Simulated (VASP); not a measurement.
Computed with r2SCAN meta-GGA, VASP's PBE PAW potentials (set 64) (plane waves; VASP). For the first row: Settings: 400 eV cut-off, 8×8×8 Γ-centred mesh, tetrahedra with Blöchl corrections, potentials Pd Sn_d.

```tsv
system	energy (eV/atom)
Sn$_{3}$Pd (space group Pm-3m)	-24.1915
Pd (fcc)	-22.9475
Sn (beta)	-24.6218
```

The Sn₃Pd cell is a hypothetical cubic one of the Cu₃Au type; the real compound PdSn₃ is orthorhombic. The references are the elements' solids at the same level; no temperature or zero-point terms are added.

What is the formation energy per atom of this hypothetical cubic Sn₃Pd?

The references average (1×(-22.9475) + 3×(-24.6218))/4 = -24.2032 eV, so the formation energy is -24.1915 − (-24.2032) = 0.012 eV/atom.
